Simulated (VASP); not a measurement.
**GaAs in VASP: how settings move the PBE single point**

Aim: see what changed inputs do to the PBE single point of zincblende GaAs, under -1.5 % strain along z alone.

Code: VASP 6.6.1. PAW datasets, plane waves. The values are computed, spin-unpolarised, and not measurements.

## Step 1: The system as given

The cell comes from an earlier relaxation with r2SCAN in another program, then strained, with the atoms relaxed again.

Space group I-4m2 (No. 119), tetragonal; a = 4.007 Å, c = 5.581 Å in the conventional setting, 22.40 Å³ an atom. Near Ga stand 4 As at 2.44 Å; near As stand 4 Ga at 2.44 Å.

The structure in full:

```xyz
2
Lattice="0.0000 2.8331 2.7906 2.8331 0.0000 2.7906 2.8331 2.8331 0.0000" Properties=species:S:1:pos:R:3 pbc="T T T"
Ga    0.0000    0.0000    0.0000
As    1.4165    1.4165    1.3953
```

## Step 2: Reference

Input file INCAR:

```
ENCUT = 520.000000
SIGMA = 0.020000
EDIFF = 1.00e-07
GGA = PE
PREC = Accurate
IBRION = -1
ISIF = 2
ISMEAR = -1
NBANDS = 16
NELM = 120
NSW = 0
LASPH = .TRUE.
LCHARG = .FALSE.
LWAVE = .FALSE.
LREAL = .FALSE.
```

Input file KPOINTS:

```
KPOINTS created by Atomic Simulation Environment
0
Gamma
8 8 8
0 0 0
```

Input file POSCAR:

```
Ga As
 1.0000000000000000
     0.0000000000000000    2.8330850957000000    2.7905888192999999
     2.8330850957000000    0.0000000000000000    2.7905888192999999
     2.8330850957000000    2.8330850957000000    0.0000000000000000
 Ga  As
   1   1
Cartesian
  0.0000000000000000  0.0000000000000000  0.0000000000000000
  1.4165425478500000  1.4165425478500000  1.3952944096500000
```

A file KPOINTS_OPT adds named points for the levels; it doesn't enter the self-consistent loop.

Potentials: the recommended PBE PAW datasets, 18 valence electrons.

The run is started by

```bash
> mpirun -np 1 vasp_std
```

The closing lines of the self-consistent loop in OSZICAR:

```text
DAV:  12    -0.823681896671E+01   -0.26567E-06   -0.12044E-06  2472   0.154E-02    0.146E-03
DAV:  13    -0.823681926731E+01   -0.30059E-06   -0.53141E-07  2296   0.512E-03    0.693E-04
DAV:  14    -0.823681925465E+01    0.12659E-07   -0.89032E-09  1848   0.988E-04
   1 F= -.82368193E+01 E0= -.82368193E+01  d E =-.437610E-08
```

Run time: 34 s. Hardware: 1 MPI rank of Intel Xeon Platinum 8488C, shared host; peak memory 0.22 GiB.

Values of the reference: energy (σ→0) -8.2368 eV, pressure 4.12 GPa, gap on the mesh 0.53 eV.

## Step 3: Variant 1

Edit INCAR of step 2 so:

```diff
@@ -15 +15,2 @@
 LREAL = .FALSE.
+ISYM = -1
```

Input file KPOINTS:

```
KPOINTS created by Atomic Simulation Environment
0
Gamma
4 4 4
0 0 0
```

POSCAR is that of step 2.

The run is started by

```bash
> mpirun -np 1 vasp_std
```

Printed to the terminal (iteration lines stand in OSZICAR):

```text
POSCAR found type information on POSCAR GaAs
 POSCAR found :  2 types and       2 ions
 LDA part: xc-table for (Slater+PW92), standard interpolation
 POSCAR, INCAR and KPOINTS ok, starting setup
 FFT: planning ... GRIDC
 FFT: planning ... GRID_SOFT
 FFT: planning ... GRID
 WAVECAR not read
 entering main loop
```

OSZICAR:

```text
N       E                     dE             d eps       ncg     rms          rms(c)
DAV:   1     0.828944092860E+02    0.82894E+02   -0.89460E+03  2120   0.155E+03
DAV:   2    -0.187353153582E+01   -0.84768E+02   -0.80436E+02  2432   0.311E+02
DAV:   3    -0.815510265296E+01   -0.62816E+01   -0.62631E+01  2464   0.653E+01
DAV:   4    -0.824812599549E+01   -0.93023E-01   -0.93008E-01  2528   0.883E+00
DAV:   5    -0.824945625223E+01   -0.13303E-02   -0.13302E-02  2600   0.961E-01    0.300E+00
DAV:   6    -0.808322372967E+01    0.16623E+00   -0.23801E-01  3104   0.837E+00    0.182E+00
DAV:   7    -0.805996311476E+01    0.23261E-01   -0.78244E-02  2928   0.195E+00    0.587E-01
DAV:   8    -0.806145061470E+01   -0.14875E-02   -0.12442E-02  2328   0.126E+00    0.124E-01
DAV:   9    -0.806200095996E+01   -0.55035E-03   -0.11778E-03  2384   0.413E-01    0.521E-02
DAV:  10    -0.806209589054E+01   -0.94931E-04   -0.96636E-05  2848   0.102E-01    0.293E-02
DAV:  11    -0.806216273485E+01   -0.66844E-04   -0.92701E-05  2184   0.742E-02    0.349E-03
DAV:  12    -0.806216289024E+01   -0.15539E-06   -0.16686E-06  2816   0.167E-02    0.187E-03
DAV:  13    -0.806216329173E+01   -0.40149E-06   -0.81881E-07  2336   0.714E-03    0.926E-04
DAV:  14    -0.806216327144E+01    0.20293E-07   -0.23135E-08  2192   0.170E-03
   1 F= -.80621633E+01 E0= -.80621632E+01  d E =-.453880E-07
```

Parts of OUTCAR:

```text
k-points           NKPTS =     64   k-points in BZ     NKDIM =     64   number of bands    NBANDS=     16

   NELECT =      18.0000    total number of electrons

   dimension x,y,z NGX =    30 NGY =   30 NGZ =   30
   dimension x,y,z NGXF=    60 NGYF=   60 NGZF=   60

  energy-cutoff  :      520.00
  volume of cell :       44.80
      direct lattice vectors                 reciprocal lattice vectors
     0.000000000  2.833085096  2.790588819    -0.176486051  0.176486051  0.179173656
     2.833085096  0.000000000  2.790588819     0.176486051 -0.176486051  0.179173656
     2.833085096  2.833085096  0.000000000     0.176486051  0.176486051 -0.179173656

 k-points in reciprocal lattice and weights: KPOINTS created by Atomic Simulation Env
   0.00000000  0.00000000  0.00000000       0.016
   0.25000000  0.00000000  0.00000000       0.016
   0.50000000  0.00000000  0.00000000       0.016
  -0.25000000  0.00000000  0.00000000       0.016
   0.00000000  0.25000000  0.00000000       0.016
   0.25000000  0.25000000  0.00000000       0.016
   0.50000000  0.25000000  0.00000000       0.016
  -0.25000000  0.25000000  0.00000000       0.016
[... 56 more k-points ...]

 E-fermi :   4.3765

 k-point     1 :       0.0000    0.0000    0.0000
  band No.  band energies     occupation
      1     -10.8185      2.00000
      2     -10.8185      2.00000
      3     -10.8145      2.00000
      4     -10.7387      2.00000
      5     -10.7361      2.00000
      6      -8.7279      2.00000
      7       4.0328      2.00000
      8       4.0328      2.00000
      9       4.1189      1.99999
     10       4.6337      0.00001
     11       7.7310      0.00000
     12       7.7732      0.00000
     13       7.7732      0.00000
     14      11.6674      0.00000
     15      14.0295      0.00000
     16      14.3144      0.00000

 k-point     2 :       0.2500    0.0000    0.0000
  band No.  band energies     occupation
      1     -10.8603      2.00000
      2     -10.8070      2.00000
      3     -10.8044      2.00000
      4     -10.7387      2.00000
      5     -10.7354      2.00000
      6      -8.0257      2.00000
      7      -0.1071      2.00000
      8       3.3224      2.00000
      9       3.4171      2.00000
     10       5.5186      0.00000
     11       8.6188      0.00000
     12       8.6480      0.00000
     13      10.0558      0.00000
     14      12.9708      0.00000
     15      13.0400      0.00000
     16      13.1685      0.00000

 k-point     3 :       0.5000    0.0000    0.0000
  band No.  band energies     occupation
      1     -10.8970      2.00000
      2     -10.7987      2.00000
      3     -10.7963      2.00000
      4     -10.7354      2.00000
      5     -10.7313      2.00000
      6      -6.9304      2.00000
      7      -2.6460      2.00000
      8       2.8383      2.00000
      9       2.9611      2.00000
     10       5.0619      0.00000
     11       8.6156      0.00000
     12       8.7245      0.00000
     13      11.8134      0.00000
     14      14.5301      0.00000
     15      15.8727      0.00000
     16      16.0216      0.00000

[... the tables of k-points 4 to 64 left out ...]

  Total        1.1496328      1.1496326      1.3988164      0.0000084      0.0000104      0.0000059
  in kB       41.1173039     41.1172983     50.0295062      0.0002995      0.0003714      0.0002120
  external PRESSURE =      44.0880362 kB  Pullay stress =       0.0000000 kB

 POSITION                                       TOTAL-FORCE (eV/Angst)
 -----------------------------------------------------------------------------------
      0.00000      0.00000      0.00000        -0.000000      0.000000      0.000000
      1.41654      1.41654      1.39529         0.000000     -0.000000     -0.000000
 -----------------------------------------------------------------------------------
    total drift:                               -0.000006     -0.000006     -0.000009

  FREE ENERGIE OF THE ION-ELECTRON SYSTEM (eV)
  ---------------------------------------------------
  free  energy   TOTEN  =        -8.0621632714 eV

  energy  without entropy=       -8.0621632260  energy(sigma->0) =       -8.06216325
```

Wall time 49 s (1 MPI rank of Intel Xeon Platinum 8488C, shared host); peak memory 0.2 GiB.

Changed: ISYM = -1, mesh 4×4×4. The run ends normally. Against the reference the energy moves by +87.3 meV/atom. These settings are too coarse to quote the result as the crystal's.

## Step 4: Variant 2

Input file INCAR:

```
ENCUT = 520.000000
EDIFF = 1.00e-07
GGA = PE
PREC = Accurate
IBRION = -1
ISIF = 2
NBANDS = 16
NELM = 120
NSW = 0
LASPH = .TRUE.
LCHARG = .FALSE.
LWAVE = .FALSE.
LREAL = .FALSE.
NELECT = 18.02
ISMEAR = -4
SIGMA = 0.2
```

Input file KPOINTS:

```
KPOINTS created by Atomic Simulation Environment
0
Gamma
5 5 5
0 0 0
```

POSCAR is that of step 2.

The run is started by

```bash
> mpirun -np 1 vasp_std
```

Standard output, without the iteration lines:

```text
POSCAR found type information on POSCAR GaAs
 POSCAR found :  2 types and       2 ions
 LDA part: xc-table for (Slater+PW92), standard interpolation
 POSCAR, INCAR and KPOINTS ok, starting setup
 FFT: planning ... GRIDC
 FFT: planning ... GRID_SOFT
 FFT: planning ... GRID
 WAVECAR not read
 entering main loop
 the old and the new charge density differ
    0.298E+00
 -----------------------------------------------------------------------------
|                                                                             |
|           W    W    AA    RRRRR   N    N  II  N    N   GGGG   !!!           |
|           W    W   A  A   R    R  NN   N  II  NN   N  G    G  !!!           |
|           W    W  A    A  R    R  N N  N  II  N N  N  G       !!!           |
|           W WW W  AAAAAA  RRRRR   N  N N  II  N  N N  G  GGG   !            |
|           WW  WW  A    A  R   R   N   NN  II  N   NN  G    G                |
|           W    W  A    A  R    R  N    N  II  N    N   GGGG   !!!           |
|                                                                             |
|     Tetrahedron method does not include variations of the Fermi             |
|     occupations, so forces and stress will be inaccurate. We suggest        |
|     using a different smearing scheme ISMEAR = 1 or 2 for metals in         |
|     relaxations.                                                            |
|                                                                             |
 -----------------------------------------------------------------------------
```

OSZICAR:

```text
N       E                     dE             d eps       ncg     rms          rms(c)
DAV:   1     0.883401664413E+02    0.88340E+02   -0.88604E+03   584   0.155E+03
DAV:   2    -0.120946702108E+01   -0.89550E+02   -0.85953E+02   632   0.324E+02
DAV:   3    -0.814972689641E+01   -0.69403E+01   -0.69208E+01   728   0.681E+01
DAV:   4    -0.825056401698E+01   -0.10084E+00   -0.10083E+00   736   0.903E+00
DAV:   5    -0.825187508919E+01   -0.13111E-02   -0.13111E-02   744   0.944E-01    0.298E+00
DAV:   6    -0.809487097569E+01    0.15700E+00   -0.22326E-01   872   0.804E+00    0.181E+00
DAV:   7    -0.807281033990E+01    0.22061E-01   -0.71076E-02   712   0.191E+00    0.572E-01
DAV:   8    -0.807384297564E+01   -0.10326E-02   -0.11334E-02   696   0.119E+00    0.119E-01
DAV:   9    -0.807429179697E+01   -0.44882E-03   -0.10152E-03   704   0.364E-01    0.499E-02
DAV:  10    -0.807437069344E+01   -0.78896E-04   -0.84007E-05   768   0.102E-01    0.272E-02
DAV:  11    -0.807442481268E+01   -0.54119E-04   -0.76500E-05   648   0.694E-02    0.297E-03
DAV:  12    -0.807442502926E+01   -0.21658E-06   -0.14260E-06   680   0.176E-02    0.155E-03
DAV:  13    -0.807442531940E+01   -0.29015E-06   -0.59568E-07   704   0.524E-03    0.699E-04
DAV:  14    -0.807442530659E+01    0.12810E-07   -0.87999E-09   512   0.966E-04
   1 F= -.80744253E+01 E0= -.80744253E+01  d E =0.000000E+00
```

From OUTCAR:

```text
k-points           NKPTS =     18   k-points in BZ     NKDIM =     18   number of bands    NBANDS=     16

   NELECT =      18.0200    total number of electrons

   dimension x,y,z NGX =    30 NGY =   30 NGZ =   30
   dimension x,y,z NGXF=    60 NGYF=   60 NGZF=   60

  energy-cutoff  :      520.00
  volume of cell :       44.80
      direct lattice vectors                 reciprocal lattice vectors
     0.000000000  2.833085096  2.790588819    -0.176486051  0.176486051  0.179173656
     2.833085096  0.000000000  2.790588819     0.176486051 -0.176486051  0.179173656
     2.833085096  2.833085096  0.000000000     0.176486051  0.176486051 -0.179173656

 k-points in reciprocal lattice and weights: KPOINTS created by Atomic Simulation Env
   0.00000000  0.00000000  0.00000000       0.008
   0.20000000 -0.00000000  0.00000000       0.064
   0.40000000  0.00000000  0.00000000       0.064
   0.20000000  0.20000000  0.00000000       0.016
   0.40000000  0.20000000  0.00000000       0.064
  -0.40000000  0.20000000  0.00000000       0.064
  -0.20000000  0.20000000  0.00000000       0.032
   0.40000000  0.40000000  0.00000000       0.016
[... 10 more k-points ...]

 E-fermi :   5.3345

 k-point     1 :       0.0000    0.0000    0.0000
  band No.  band energies     occupation
      1     -10.8050      2.00000
      2     -10.8050      2.00000
      3     -10.8012      2.00000
      4     -10.7242      2.00000
      5     -10.7218      2.00000
      6      -8.7570      2.00000
      7       4.0041      2.00000
      8       4.0041      2.00000
      9       4.0896      2.00000
     10       4.6098      0.91441
     11       7.7183      0.00000
     12       7.7595      0.00000
     13       7.7595      0.00000
     14      11.6244      0.00000
     15      14.0124      0.00000
     16      14.2974      0.00000

 k-point     2 :       0.2000   -0.0000    0.0000
  band No.  band energies     occupation
      1     -10.8352      2.00000
      2     -10.7966      2.00000
      3     -10.7942      2.00000
      4     -10.7245      2.00000
      5     -10.7216      2.00000
      6      -8.2953      2.00000
      7       0.7204      2.00000
      8       3.4801      2.00000
      9       3.5645      2.00000
     10       5.6353      0.07657
     11       8.4468      0.00000
     12       8.4470      0.00000
     13       9.2235      0.00000
     14      12.9185      0.00000
     15      12.9852      0.00000
     16      13.1654      0.00000

 k-point     3 :       0.4000    0.0000    0.0000
  band No.  band energies     occupation
      1     -10.8786      2.00000
      2     -10.7863      2.00000
      3     -10.7840      2.00000
      4     -10.7218      2.00000
      5     -10.7181      2.00000
      6      -7.2320      2.00000
      7      -2.1591      2.00000
      8       2.8951      2.00000
      9       3.0126      2.00000
     10       5.1199      0.08901
     11       8.6410      0.00000
     12       8.7402      0.00000
     13      11.7661      0.00000
     14      13.3334      0.00000
     15      14.5672      0.00000
     16      14.6432      0.00000

[... the tables of k-points 4 to 18 left out ...]

  Total        1.3668352      1.3668352      1.6047250      0.0000000      0.0000000      0.0000000
  in kB       48.8856775     48.8856775     57.3939490      0.0000000      0.0000000      0.0000000
  external PRESSURE =      51.7217680 kB  Pullay stress =       0.0000000 kB

 POSITION                                       TOTAL-FORCE (eV/Angst)
 -----------------------------------------------------------------------------------
      0.00000      0.00000      0.00000        -0.000000     -0.000000     -0.000000
      1.41654      1.41654      1.39529         0.000000      0.000000      0.000000
 -----------------------------------------------------------------------------------
    total drift:                                0.000002      0.000002      0.000000

  FREE ENERGIE OF THE ION-ELECTRON SYSTEM (eV)
  ---------------------------------------------------
  free  energy   TOTEN  =        -8.0744253066 eV

  energy  without entropy=       -8.0744253066  energy(sigma->0) =       -8.07442531
```

Wall time 17 s (1 MPI rank of Intel Xeon Platinum 8488C, shared host); peak memory 0.17 GiB.

Changed: NELECT = 18.02, ISMEAR = -4, SIGMA = 0.2, mesh 5×5×5. The run ends normally. Its total energy is on another scale than the reference's; the pressure goes from 4.1 to 5.2 GPa. The pressure of a charged cell depends on the background and is no physical response. The cell is charged, with a uniform background to balance it.

(Part 1 of 2 ends here.)
